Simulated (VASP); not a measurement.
Method: PBE GGA, VASP's PBE PAW potentials (set 64) (plane waves; VASP).

The input files of a VASP run:

**POSCAR**
```
SrTe
1
    0.0000000000     3.3620554550     3.3620554550
    3.3620554550     0.0000000000     3.3620554550
    3.3620554550     3.3620554550     0.0000000000
Sr Te
1 1
Direct
  0.0000000000   0.0000000000   0.0000000000
  0.5000000000   0.5000000000   0.5000000000
```

KPOINTS:
```
Automatic mesh
0
Gamma
6 6 6
0 0 0
```

### INCAR
```
# general
SYSTEM  = SrTe
PREC    = Accurate
ENCUT   = 480
LREAL   = .False.
LASPH   = .True.

# electronic loop
EDIFF   = 1E-6
NELM    = 100
ALGO    = Normal
LMAXMIX = 4

# smearing
ISMEAR  = 0
SIGMA   = 0.05

# functional
GGA     = PE

# ions
IBRION  = 2
NSW     = 60
ISIF    = 3
EDIFFG  = -0.01

# output
LWAVE   = .False.
LCHARG  = .False.
```

POTCAR, in this order: Sr_sv Te (PBE.64 set). Program: vasp_std.

What VASP printed:

File OSZICAR:
```
       N       E                     dE             d eps       ncg     rms          rms(c)
DAV:   1     0.722425298350E+02    0.72243E+02   -0.68643E+03   384   0.109E+03
DAV:   2    -0.381646786619E+01   -0.76059E+02   -0.71770E+02   464   0.202E+02
DAV:   3    -0.811977986588E+01   -0.43033E+01   -0.42815E+01   520   0.445E+01
DAV:   4    -0.836135060364E+01   -0.24157E+00   -0.24139E+00   580   0.101E+01
DAV:   5    -0.836474060988E+01   -0.33900E-02   -0.33898E-02   528   0.127E+00    0.144E+01
DAV:   6    -0.826259949752E+01    0.10214E+00   -0.20873E-01   464   0.265E+00    0.871E+00
DAV:   7    -0.826797148411E+01   -0.53720E-02   -0.23194E-01   532   0.319E+00    0.971E-01
DAV:   8    -0.826732918014E+01    0.64230E-03   -0.27550E-02   476   0.833E-01    0.278E-01
DAV:   9    -0.826759488287E+01   -0.26570E-03   -0.95172E-04   500   0.245E-01    0.891E-02
DAV:  10    -0.826781148437E+01   -0.21660E-03   -0.17467E-04   460   0.931E-02    0.188E-02
DAV:  11    -0.826783804247E+01   -0.26558E-04   -0.28477E-05   460   0.360E-02    0.236E-02
DAV:  12    -0.826783891180E+01   -0.86932E-06   -0.23793E-06   532   0.897E-03
   1 F= -.82678389E+01 E0= -.82678389E+01  d E =-.826784E+01
```

OUTCAR:
```
------------------------ aborting loop because EDIFF is reached ----------------------------------------
  FORCE on cell =-STRESS in cart. coord.  units (eV):
  Direction    XX          YY          ZZ          XY          YZ          ZX
  --------------------------------------------------------------------------------------
  Total        0.0029722      0.0029722      0.0029722      0.0000000      0.0000000     -0.0000000
  in kB        0.0626528      0.0626528      0.0626528      0.0000000      0.0000000     -0.0000000
  external PRESSURE =       0.0626528 kB  Pullay stress =       0.0000000 kB
  volume of cell :       76.01
      direct lattice vectors                 reciprocal lattice vectors
     0.000000000  3.362055455  3.362055455    -0.148718546  0.148718546  0.148718546
     3.362055455  0.000000000  3.362055455     0.148718546 -0.148718546  0.148718546
     3.362055455  3.362055455  0.000000000     0.148718546  0.148718546 -0.148718546
 POSITION                                       TOTAL-FORCE (eV/Angst)
 -----------------------------------------------------------------------------------
      0.00000      0.00000      0.00000         0.000000      0.000000      0.000000
      3.36206      3.36206      3.36206         0.000000      0.000000     -0.000000
 -----------------------------------------------------------------------------------
    total drift:                                0.000000      0.000000      0.000000
  FREE ENERGIE OF THE ION-ELECTRON SYSTEM (eV)
  ---------------------------------------------------
  free  energy   TOTEN  =        -8.2678389118 eV

  energy  without entropy=       -8.2678389118  energy(sigma->0) =       -8.26783891

 reached required accuracy - stopping structural energy minimisation
```
(Selected blocks of OUTCAR.)

The compound is SrTe in the rock salt structure. It was relaxed first. The start is the result of an earlier pass.
